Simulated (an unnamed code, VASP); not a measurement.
# SnSeS in two plane-wave programs, part 2 of 3

One calculation is typed for both programs; each brings its own data sets. How far apart do they land? The cell is taken from a series of runs on this material, whose earlier steps may have relaxed, scaled, displaced or heated it; both programs get it as it stands.

VASP 6.6.1 and the unnamed code.

So far: Starting point; VASP: zone-centre phonons, PBEsol, pair 1.

### Step 3. The unnamed code: zone-centre phonons, PBEsol, pair 1

Level of this step: the unnamed code beside VASP: Kohn-Sham DFT, plane waves, PBEsol (unnamed code).

The unnamed code runs on its PAW soft_1 files.

The same cell, functional and mesh now go to the unnamed code, which takes its cutoff from its data sets.

The input, input.yaml:

```yaml
crystal:
  lattice:
    - [3.8735135056, 0.0, 0.0]
    - [-1.9367567528, 3.225539517, 0.0]
    - [0.0, 0.0, 30.0]
  atoms:
    - { symbol: Sn, position: [0.0006076609, 0.0012153219, 0.3339166377] }
    - { symbol: S, position: [0.3332782556, 0.6665565112, 0.3815104236] }
    - { symbol: Se, position: [0.6661140834, 0.3322281668, 0.2812396055] }
  periodic: [true, true, false]
kpoints:
  mp_grid: { grid: [9, 9, 1] }
hamiltonian:
  xc: pbesol
  pseudopotentials: { kind: paw, paw: { folder: soft_1 }, xc_functional: pbe }
scf:
  occupations: { method: fixed }
output:
  eigenvalues: true
phonons:
  method: dfpt
```

Started as:

```bash
$ dft run input.yaml --threads 8 --pin off --max-ram 16384MiB --backend cpu --events-out ev --progress --plain --runs-dir out
```

Numbers of over 12 decimals in the logs are rounded to 6 here.

The log of the run:

```text
zone centre: on kpoints.mp_grid the ground state, and the responses unless they are solved on pairs of k-points, stand on 25 of the mesh's 81 k-points, reduced under 2 symmetry operations, with k and −k counted as one. Each operation leaves every solved displacement unchanged or reverses it
Engine: dft, aarch64-unknown-linux-gnu
Pseudopotentials: kind: paw
Pseudopotential: Sn, paw, valence charge 14, recommended cutoff 420 eV (normal), soft_1/Sn.paw
Pseudopotential: S, paw, valence charge 6, recommended cutoff 420 eV (normal), soft_1/S.paw
Pseudopotential: Se, paw, valence charge 16, recommended cutoff 420 eV (normal), soft_1/Se.paw
Functional definition: PBEsol
  exchange = pbesol_x
  correlation = pbesol_c
Crystal: 3 atoms, lattice volume = 374.825 Å³
Basis set: ecut = 420 eV, 7337 PW (Γ), exchange–correlation on 54×54×432 points (8 copies of the dense FFT grid, shifted against one another)
Bands: 22, of which v1, the nominal top of the filled ones, is band 18 counted from 1 (17 counted from 0)
Symmetry: 2 space group operations
k-points: 25 of 81 (time reversal used)
Non-local potential: Sn, projectors of the file, l = 0: 2, l = 1: 2, l = 2: 2, l = 3: 1
Non-local potential: S, projectors of the file, l = 0: 2, l = 1: 2, l = 2: 1
Non-local potential: Se, projectors of the file, l = 0: 2, l = 1: 2, l = 2: 3, l = 3: 1
PAW form: soft (Blöchl's): semilocal exchange-correlation on the pseudo side does not see the compensation charge
PAW frozen core: Sn, regenerated for the run's functional, and the local potential with it (the file was generated under x = pbe(κ = 0.804, μ = 0.219515), c = pbe(β = 0.066725))
PAW frozen core: S, regenerated for the run's functional, and the local potential with it (the file was generated under x = pbe(κ = 0.804, μ = 0.219515), c = pbe(β = 0.066725))
PAW frozen core: Se, regenerated for the run's functional, and the local potential with it (the file was generated under x = pbe(κ = 0.804, μ = 0.219515), c = pbe(β = 0.066725))
PAW one-centre angular grid: Sn, 590 points (default); XC on 64 Gauss nodes
PAW one-centre angular grid: S, 110 points (default); XC on 64 Gauss nodes
PAW one-centre angular grid: Se, 590 points (default); XC on 64 Gauss nodes
Initial density: superposition of atomic densities (neutral atoms: chi_scale 0, normalization atom)
Initial wavefunctions: pseudopotential atomic-orbital guess
Functional: x = pbesol(κ = 0.804, μ = 0.123457), c = pbesol(β = 0.046)
SCF iter   1: F=—  HF=-12260.388270 eV  |F-HF|=—  |Δ(HF+E_count)|=         —  Δρ=1.50e-2  dr2=1.33e0  ethr=3.10e-3  ⟨swp⟩=7.3  Hψ=2878  notcnv=0  defer=47
preconditioner: auto → none  [insulator: Δε(μ)=1.139 eV  Ē_g=15.285 eV  n_scr=16 (ndim 8)  ℏωp=9.8 eV  f_vac=0.770  ε∞_Penn≈1.4]
SCF iter   2: F=—  HF=-12260.100349 eV  |F-HF|=—  |Δ(HF+E_count)|=   2.88e-1  Δρ=8.12e-3  dr2=7.78e-1  ethr=3.10e-3  ⟨swp⟩=5.0  Hψ=1491  notcnv=0  defer=42
SCF iter   3: F=—  HF=-12260.186035 eV  |F-HF|=—  |Δ(HF+E_count)|=   8.57e-2  Δρ=7.17e-3  dr2=1.81e0  ethr=2.16e-3  ⟨swp⟩=5.4  Hψ=1043  notcnv=0  defer=49  recentre
SCF iter   4: F=—  HF=-12260.003163 eV  |F-HF|=—  |Δ(HF+E_count)|=   1.83e-1  Δρ=4.18e-3  dr2=1.69e-1  ethr=2.16e-3  ⟨swp⟩=4.8  Hψ=1052  notcnv=0  defer=49
SCF iter   5: F=—  HF=-12259.986030 eV  |F-HF|=—  |Δ(HF+E_count)|=   1.71e-2  Δρ=1.63e-3  dr2=9.46e-3  ethr=4.68e-4  ⟨swp⟩=3.1  Hψ=777  notcnv=0  defer=50
SCF iter   6: F=—  HF=-12259.985931 eV  |F-HF|=—  |Δ(HF+E_count)|=   9.84e-5  Δρ=2.52e-4  dr2=3.19e-4  ethr=2.63e-5  ⟨swp⟩=4.9  Hψ=1210  notcnv=0  defer=50
SCF iter   7: F=—  HF=-12259.985869 eV  |F-HF|=—  |Δ(HF+E_count)|=   6.25e-5  Δρ=7.91e-5  dr2=4.04e-5  ethr=8.85e-7  ⟨swp⟩=2.8  Hψ=1106  notcnv=0  defer=50
SCF iter   8: F=—  HF=-12259.985870 eV  |F-HF|=—  |Δ(HF+E_count)|=   1.19e-6  Δρ=2.92e-5  dr2=4.53e-6  ethr=1.12e-7  ⟨swp⟩=3.4  Hψ=926  notcnv=0  defer=50
SCF iter   9: F=—  HF=-12259.985870 eV  |F-HF|=—  |Δ(HF+E_count)|=   2.17e-7  Δρ=7.89e-6  dr2=1.20e-7  ethr=1.26e-8  ⟨swp⟩=3.0  Hψ=1095  notcnv=0  defer=50
SCF iter  10: F=—  HF=-12259.985914 eV  |F-HF|=—  |Δ(HF+E_count)|=   4.43e-5  Δρ=2.56e-6  dr2=1.83e-8  ethr=3.34e-10  ⟨swp⟩=3.3  Hψ=1250  notcnv=0  defer=49
SCF iter  11: F=—  HF=-12259.985914 eV  |F-HF|=—  |Δ(HF+E_count)|=   1.59e-9  Δρ=4.24e-7  dr2=6.85e-10  ethr=5.09e-11  ⟨swp⟩=3.0  Hψ=1122  notcnv=0  defer=49
SCF iter  12: F=—  HF=-12259.985914 eV  |F-HF|=—  |Δ(HF+E_count)|=  1.56e-10  Δρ=1.66e-7  dr2=4.63e-10  ethr=1.00e-12  ⟨swp⟩=25.8  Hψ=6192  notcnv=0
SCF iter  13: F=-12259.985914 eV  HF=-12259.985914 eV  |F-HF|=5.82e-11  |Δ(HF+E_count)|=  1.09e-11  Δρ=6.78e-8  dr2=2.24e-11  ethr=1.00e-12  ⟨swp⟩=8.0  Hψ=3296  notcnv=0
SCF 1 converged in 13 iterations: F = -12259.985914 eV  dr2 = 2.24e-11
  greatest PAW one-centre occupation: 1.000 electrons in one spin orbital (limit 2), on the Se atom at site 2 (counted from 0), in its partial waves of l = 2
DFPT response loops at Γ: preconditioner auto → none (the input reference at scf.mixing.eps_inf says where Resta's filter doesn't serve); β = 0.50; Broyden in place of MSR1
SCF converged after 13 iterations
Free energy (F): -12259.985914 eV
Harris-Foulkes:  -12259.985914 eV  (|F-HF|=5.82e-11)
Internal energy: -12259.985914 eV  (E = F + TS)
E sigma→0 (E₀):  -12259.985914 eV
Fermi energy:    -6.297139 eV
--- Per-component energies (eV) ---
  E_band       = -982.131445
  E_kinetic    = 383.541504
  E_local      = -61189.828445  (includes V_loc(G=0)·N_el)
  E_nonlocal   = -171.074628
  E_hartree    = 30386.158877
  E_xc         = -295.678877
  E_vxc        = -251.327785  (∫ρ·V_xc dr)
  E_paw        = -6976.717710  (= ΣΔE_a)
  E_vpaw       = -525.760003  (= ΣTr[D̂ρ^β])
  E_aug_tail   = -0.000091  (compensation charges beyond the density's cutoff)
  E_ewald      = 25602.258215
  E_core_change = 1.355241  (= ΣΔE_core)
  E_smearing   = -0.000000  (= −TS)
  E_closure    = -0.000000  (closes the sum)
  Σ components = -12259.985914   (vs F -12259.985914, Δ=0.00e0)
--- Band table (eV; the first three rows and the last of 25) ---
  k-point 0: bands = [... 14 lower, -7.3143, -7.1245, -6.4870, -6.2971, -4.7099, -3.2647, -1.8027, -1.3757]
  k-point 1: bands = [... 14 lower, -7.6255, -7.2312, -6.9996, -6.4812, -4.2001, -2.7389, -1.4876, -1.4516]
  k-point 2: bands = [... 14 lower, -8.2048, -7.9666, -7.1029, -6.5871, -4.2907, -2.3328, -0.8722, -0.6485]
  k-point 24: bands = [... 14 lower, -9.4898, -8.5248, -7.5089, -6.7057, -4.0032, -1.1605, -0.4409, -0.0943]
--- Phonons (Γ-DFPT): 9 representative perturbations + reference, on 25 of 81 k-points (Σ response iterations 41) ---
  k mesh reduced under 2 symmetry operations, with k and −k counted as one. Each operation leaves every solved displacement unchanged or reverses it
  ASR residual: 1.051e-4 → 0.000e0 eV/Å²; symmetrization residual: 1.722e-5 eV/Å²
  ASR residual per site (eV/Å²): 4.67e-5 1.05e-4 8.85e-5
  Γ frequencies (cm⁻¹): 0.00 0.00 0.00 128.65 134.07 169.43 190.01 213.57 312.35
  non-analytic LO–TO correction: not included (Born effective charges unavailable; polar crystals: no LO–TO splitting at Γ)
```

It took 34 s on 8 threads of Arm Neoverse V2, shared host; peak memory 1.4 GiB.

### Step 4. Comparison

Known differences besides the potentials themselves: fixed occupations in the unnamed code, narrow Gaussian smearing in VASP; the unnamed code cuts the interaction across the vacuum, VASP repeats the sheet without a dipole correction; the data sets hold 36 valence electrons in the unnamed code (on its PAW soft_1 files) and 26 in VASP; the cutoff is 420 eV in the unnamed code and 500 eV in VASP; the unnamed code makes its cores anew for this functional, VASP keeps those of its PBE data sets. Total energies have different zeros and are not compared.

The two programs side by side:

| quantity | unnamed code | VASP | difference |
| --- | --- | --- | --- |
| optical mode 1 (cm⁻¹) | 128.7 | 129.3 | -0.49 % |
| optical mode 2 (cm⁻¹) | 134.1 | 134.2 | -0.10 % |
| optical mode 3 (cm⁻¹) | 169.4 | 168.4 | +0.60 % |
| optical mode 4 (cm⁻¹) | 190.0 | 188.7 | +0.71 % |
| optical mode 5 (cm⁻¹) | 213.6 | 213.9 | -0.18 % |
| optical mode 6 (cm⁻¹) | 312.4 | 312.8 | -0.14 % |

Modes are paired by rising frequency, not by their patterns, so a pair may set unlike modes beside each other; they are those without the splitting of longitudinal modes. Where the cell holds vacuum, a pressure given here is an average over it and none of the material.

### Step 5. The unnamed code: zone-centre phonons, PBEsol, pair 2

Second derivatives magnify differences that forces hide, and they need a tight electronic threshold.

The cell is taken from a series of runs on this material, whose earlier steps may have relaxed, scaled, displaced or heated it; both programs get it as it stands.

input.yaml, the sections that differ from step 3:

```yaml
crystal:
  lattice:
    - [3.7245322168, 0.0, 0.0]
    - [-1.8622661084, 3.3545610977, 0.0]
    - [0.0, 0.0, 30.0]
  atoms:
    - { symbol: Sn, position: [-0.0008073779, -0.0016147557, 0.3339140901] }
    - { symbol: S, position: [0.3337863636, 0.6675727271, 0.3815133175] }
    - { symbol: Se, position: [0.6670210144, 0.3340420287, 0.2812392593] }
  periodic: [true, true, false]
# kpoints, hamiltonian, scf, output, phonons: as in step 3
```

The log of the run:

```text
[...]
Crystal: 3 atoms, lattice volume = 374.825 Å³
Basis set: ecut = 420 eV, 7349 PW (Γ), exchange–correlation on 54×54×432 points (8 copies of the dense FFT grid, shifted against one another)
Bands: 22, of which v1, the nominal top of the filled ones, is band 18 counted from 1 (17 counted from 0)
Symmetry: 2 space group operations
k-points: 25 of 81 (time reversal used)
[...]
k-point 2: bands = [... 14 lower, -8.0706, -7.9067, -7.0569, -6.3388, -4.1530, -2.0664, -0.9679, -0.5825]
  k-point 24: bands = [... 14 lower, -9.5771, -8.3624, -7.4747, -6.7659, -4.2797, -1.3783, -0.6008, -0.3677]
[...]
ASR residual: 8.517e-5 → 0.000e0 eV/Å²; symmetrization residual: 1.791e-5 eV/Å²
  ASR residual per site (eV/Å²): 2.75e-5 4.54e-5 8.52e-5
  Γ frequencies (cm⁻¹): 0.00 0.00 0.00 129.05 133.64 168.76 190.85 213.46 312.30
[...]
[key lines of the parts left out:]
SCF converged after 13 iterations
Free energy (F): -12259.985047 eV
Fermi energy:    -6.272380 eV
```

Wall time 34 s (8 threads of Arm Neoverse V2, shared host); peak memory 1.4 GiB.

### Step 6. VASP: zone-centre phonons, PBEsol, pair 2

The same cell, functional and mesh now go to VASP, with its own data sets.

The input, INCAR:

```
SYSTEM = SnSeS
PREC = Accurate
ENCUT = 500
EDIFF = 1E-08
NELM = 120
ISMEAR = 0
SIGMA = 0.01
LREAL = .FALSE.
ALGO = Normal
GGA = PS
NBANDS = 19
LORBIT = 11
LWAVE = .FALSE.
LCHARG = .FALSE.
ISIF = 2
IBRION = 8
LASPH = .TRUE.
GGA_COMPAT = .FALSE.
EFERMI = MIDGAP
NELMDL = -8
KPAR = 2
```

The input, POSCAR:

```
SnSeS
1.0
    3.7245322168      0.0000000000      0.0000000000
   -1.8622661084      3.3545610977      0.0000000000
    0.0000000000      0.0000000000     30.0000000000
Sn S Se
1 1 1
Direct
    0.9991926221      0.9983852443      0.3339140901
    0.3337863635      0.6675727271      0.3815133175
    0.6670210143      0.3340420287      0.2812392593
```

The input, KPOINTS:

```
Automatic mesh
0
Gamma
9 9 1
0 0 0
```

The projector-augmented-wave data sets are Sn_d, S and Se (PBE family, release 64).

Started as:

```bash
$ mpirun -np 2 vasp_std
```

The log of the run:

```text
[banner, memory and clock lines left out]
running    2 mpi-ranks, on    1 nodes
[...]
[... a notice as in an earlier step ...]

 LDA part: xc-table for (Slater+PW92), standard interpolation
 POSCAR, INCAR and KPOINTS ok, starting setup
[...]
entering main loop
       N       E                     dE             d eps       ncg     rms          rms(c)
DAV:   1     0.179059744449E+03    0.17906E+03   -0.10404E+04  1142   0.999E+02
DAV:   2     0.907630123076E+01   -0.16998E+03   -0.16568E+03  1265   0.217E+02
DAV:   3    -0.132120206282E+02   -0.22288E+02   -0.22220E+02  1218   0.910E+01
DAV:   4    -0.138942860060E+02   -0.68227E+00   -0.68126E+00  1381   0.191E+01
[...]
DAV:  28    -0.135057957781E+02   -0.40206E-07    0.41752E-10  1044   0.705E-05    0.745E-06
DAV:  29    -0.135057957995E+02   -0.21488E-07    0.46004E-10  1012   0.388E-05    0.149E-05
DAV:  30    -0.135057958038E+02   -0.42664E-08    0.55080E-10   910   0.158E-05
   1 F= -.13505796E+02 E0= -.13505796E+02  d E =0.000000E+00
[...]
RMM:  12    -0.792885916338E-01   -0.30943E-07   -0.40513E-08  1987   0.278E-05    0.401E-06
RMM:  13    -0.792885803496E-01    0.11284E-07    0.36267E-09  1928   0.211E-05    0.237E-06
RMM:  14    -0.792885814483E-01   -0.10986E-08    0.23751E-08  1895   0.135E-05    0.186E-06
 first order change of Fermi-energy   0.28251E+00
 force on displaced ion       3 direction 2 :   0.000  -3.209   0.278
 Linear response progress:
  Degree of freedom:   9/  9
       N       E                     dE             d eps       ncg     rms          rms(c)
RMM:   1    -0.116509526089E+00   -0.11651E+00    0.56083E-02  2165   0.151E+00
RMM:   2    -0.114985571566E+00    0.15240E-02   -0.23623E-03  1706   0.256E-01    0.102E-01
RMM:   3    -0.114737843271E+00    0.24773E-03   -0.31672E-04  1849   0.971E-02    0.463E-02
RMM:   4    -0.114682299598E+00    0.55544E-04   -0.57682E-05  1918   0.433E-02    0.263E-02
[...]
RMM:  16    -0.114663798759E+00   -0.10450E-07    0.12601E-07  2016   0.398E-05    0.717E-06
RMM:  17    -0.114663819933E+00   -0.21174E-07   -0.66081E-09  1920   0.275E-05    0.344E-06
RMM:  18    -0.114663826904E+00   -0.69711E-08    0.39307E-10  1906   0.201E-05    0.177E-06
 first order change of Fermi-energy  -0.10729E+01
 force on displaced ion       3 direction 3 :   0.000   0.282  -9.053
 Linear response finished
```

Parts of OUTCAR (step 6):

```text
  Total       -0.4267966     -1.8705609      0.0187399      0.0000000      0.0012986      0.0000000
  in kB       -1.8243278     -7.9956493      0.0801033      0.0000000      0.0055509      0.0000000
  external PRESSURE =      -3.2466246 kB  Pullay stress =       0.0000000 kB

 POSITION                                       TOTAL-FORCE (eV/Angst)
 -----------------------------------------------------------------------------------
      1.86227      3.34914     10.01742         0.000000     -0.002649      0.007448
     -0.00000      2.23941     11.44540        -0.000000      0.001918      0.009020
      1.86227      1.12056      8.43718        -0.000000      0.000731     -0.016468
 -----------------------------------------------------------------------------------
    total drift:                               -0.000000      0.000416      0.000319

[... 1 part as in an earlier step ...]

[... 1 further part left out ...]
```

### Step 7. Differences

What differs besides the data sets and the points named for the pairs above, as far as they apply: the data sets hold 36 valence electrons in the unnamed code (on its PAW soft_1 files) and 26 in VASP. Total energies have different zeros and are not compared.

Both answers:

| quantity | unnamed code | VASP | difference |
| --- | --- | --- | --- |
| optical mode 1 (cm⁻¹) | 129.1 | 129.5 | -0.37 % |
| optical mode 2 (cm⁻¹) | 133.6 | 133.7 | -0.05 % |
| optical mode 3 (cm⁻¹) | 168.8 | 167.7 | +0.62 % |
| optical mode 4 (cm⁻¹) | 190.8 | 189.3 | +0.81 % |
| optical mode 5 (cm⁻¹) | 213.5 | 213.9 | -0.18 % |
| optical mode 6 (cm⁻¹) | 312.3 | 312.8 | -0.16 % |

Modes are paired by rising frequency, not by their patterns, so a pair may set unlike modes beside each other; they are those without the splitting of longitudinal modes. Where the cell holds vacuum, a pressure given here is an average over it and none of the material.

(Part 2 of 3 ends here.)

[Lines on the potential files, build, host, timing and source positions are cut from VASP's logs without a mark.]

[Logs are printed without paths, hosts, clocks, repeated set-up lines and the standing remarks that a program may print on its own settings, such as how far it seeks lower states.]

[Hosts, paths, dates, database ids (printed as entryN), source tags and the programs' standing remarks are cut or masked in the printed files.]

[VASP runs that did not converge can be left out without a line of their own.]
